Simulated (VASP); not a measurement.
Computed with PBE GGA, VASP's PBE PAW potentials (set 64) (plane waves; VASP).

VASP ran on this input.

**KPOINTS**
```
Automatic mesh
0
Gamma
4 4 2
0 0 0
```

File POSCAR:
```
Ca(CdAs)2
1
    4.4507505095    -0.0000000000     0.0000000000
   -2.2253752548     3.8544627927     0.0000000000
    0.0000000000     0.0000000000     7.2053963748
Ca Cd As
1 2 2
Direct
  0.0000000000   1.0000000000   0.0000000000
  0.3333330000   0.6666670000   0.6338632393
  0.6666670000   0.3333330000   0.3661367607
  0.3333330000   0.6666670000   0.2339741644
  0.6666670000   0.3333330000   0.7660258356
```

### INCAR
```
# general
SYSTEM =Ca(CdAs)2
PREC   =Accurate
ENCUT  =400   # plane-wave cut-off (eV)
LREAL  =.False.   # projection in real space or not
LASPH  =.True.   # aspherical one-centre terms

# electronic loop
EDIFF  =1E-6   # SCF stop (eV)
NELM   =100   # most electronic steps
ALGO   =Normal
LMAXMIX=4

# smearing
ISMEAR =0   # Gaussian
SIGMA  =0.05

# functional
GGA    =PE

# output
LWAVE  =.True.
LCHARG =.False.
```

POTCAR, in this order: Ca_sv Cd As (PBE.64 set). Program: vasp_std.

What VASP printed:

File OUTCAR:
```
 ion  position               nearest neighbor table
   1  0.000  0.000  0.000-
   2  0.333  0.667  0.634-   5 2.74   5 2.74   5 2.74   4 2.88   3 3.21   3 3.21   3 3.21
   3  0.667  0.333  0.366-   4 2.74   4 2.74   4 2.74   5 2.88   2 3.21   2 3.21   2 3.21
   4  0.333  0.667  0.234-   3 2.74   3 2.74   3 2.74   2 2.88
   5  0.667  0.333  0.766-   2 2.74   2 2.74   2 2.74   3 2.88
  LATTYP: Found a hexagonal cell.
 ALAT       =     4.4507505095
 C/A-ratio  =     1.6189171600
 Subroutine PRICEL returns:
 Original cell was already a primitive cell.
 Subroutine GETGRP returns: Found 12 space group operations
The static configuration has the point symmetry D_3d.
The dynamic configuration has the point symmetry D_3d.
 Subroutine INISYM returns: Found 12 space group operations
 Subroutine IBZKPT returns following result:
 Found      8 irreducible k-points:

 Following reciprocal coordinates:
            Coordinates               Weight
  0.000000  0.000000  0.000000      1.000000
  0.250000  0.000000  0.000000      6.000000
  0.500000  0.000000  0.000000      3.000000
  0.250000  0.250000  0.000000      6.000000
  0.000000  0.000000  0.500000      1.000000
  0.250000  0.000000  0.500000      6.000000
  0.500000  0.000000  0.500000      3.000000
  0.250000  0.250000  0.500000      6.000000
   k-points           NKPTS =      8   k-points in BZ     NKDIM =      8   number of bands    NBANDS=     26
   number of dos      NEDOS =    301   number of ions     NIONS =      5
   total plane-waves  NPLWV =  43200
   dimension x,y,z NGX =    30 NGY =   30 NGZ =   48
   dimension x,y,z NGXF=    60 NGYF=   60 NGZF=   96
   ions per type =               1   2   2
   PREC   = accura    normal or accurate (medium, high low for compatibility)
   ISTART =      0    job   : 0-new  1-cont  2-samecut
   ICHARG =      2    charge: 1-file 2-atom 10-const
   ISPIN  =      1    spin polarized calculation?
   LNONCOLLINEAR =      F non collinear calculations
   LSORBIT =      F    spin-orbit coupling
...
```

OSZICAR:
```
       N       E                     dE             d eps       ncg     rms          rms(c)
DAV:   1     0.291383215846E+03    0.29138E+03   -0.18659E+04   416   0.130E+03
DAV:   2    -0.118035766617E+01   -0.29256E+03   -0.28882E+03   454   0.366E+02
DAV:   3    -0.165628672203E+02   -0.15383E+02   -0.15299E+02   622   0.800E+01
DAV:   4    -0.169846240088E+02   -0.42176E+00   -0.42130E+00   640   0.927E+00
DAV:   5    -0.169908235443E+02   -0.61995E-02   -0.61916E-02   556   0.969E-01    0.772E+00
DAV:   6    -0.156705532049E+02    0.13203E+01   -0.48694E+00   482   0.156E+01    0.667E+00
DAV:   7    -0.156434324357E+02    0.27121E-01   -0.88787E-01   482   0.446E+00    0.350E+00
DAV:   8    -0.156458890272E+02   -0.24566E-02   -0.75578E-02   472   0.268E+00    0.475E-01
DAV:   9    -0.156449706898E+02    0.91834E-03   -0.17372E-02   506   0.117E+00    0.101E-01
DAV:  10    -0.156452001910E+02   -0.22950E-03   -0.19673E-03   584   0.275E-01    0.578E-02
DAV:  11    -0.156453011168E+02   -0.10093E-03   -0.22219E-04   512   0.800E-02    0.257E-02
DAV:  12    -0.156453385120E+02   -0.37395E-04   -0.56458E-05   472   0.414E-02    0.130E-02
DAV:  13    -0.156453386362E+02   -0.12417E-06   -0.53924E-06   472   0.163E-02
   1 F= -.15645339E+02 E0= -.15645322E+02  d E =-.337563E-04
```

**OUTCAR**
```
------------------------ aborting loop because EDIFF is reached ----------------------------------------
  FORCE on cell =-STRESS in cart. coord.  units (eV):
  Direction    XX          YY          ZZ          XY          YZ          ZX
  --------------------------------------------------------------------------------------
  Total       -0.0282864     -0.0282864     -0.1360905      0.0000000      0.0000000     -0.0000000
  in kB       -0.3666348     -0.3666348     -1.7639388      0.0000000      0.0000000     -0.0000000
  external PRESSURE =      -0.8324028 kB  Pullay stress =       0.0000000 kB
  volume of cell :      123.61
      direct lattice vectors                 reciprocal lattice vectors
     4.450750509  0.000000000  0.000000000     0.224681208  0.129719763  0.000000000
    -2.225375255  3.854462793  0.000000000     0.000000000  0.259439526  0.000000000
     0.000000000  0.000000000  7.205396375     0.000000000  0.000000000  0.138784870
 POSITION                                       TOTAL-FORCE (eV/Angst)
 -----------------------------------------------------------------------------------
      0.00000      0.00000      0.00000        -0.000000      0.000000      0.000000
     -0.00000      2.56964      4.56724        -0.000000      0.000000     -0.007446
      2.22538      1.28482      2.63816         0.000000     -0.000000      0.007446
     -0.00000      2.56964      1.68588        -0.000000      0.000000     -0.056532
      2.22538      1.28482      5.51952         0.000000      0.000000      0.056532
 -----------------------------------------------------------------------------------
    total drift:                                0.000000      0.000000      0.000000
  FREE ENERGIE OF THE ION-ELECTRON SYSTEM (eV)
  ---------------------------------------------------
  free  energy   TOTEN  =       -15.6453386362 eV

  energy  without entropy=      -15.6453048799  energy(sigma->0) =      -15.64532176
```
(Selected blocks of OUTCAR.)

The structure comes from a computed database's CaCd2As2 entry (P-3m1); how it stands against other phases isn't given here. It was relaxed first. The k-mesh is coarse (spacing up to 0.44 per Å, 2π included), so the numbers may not be converged in it.
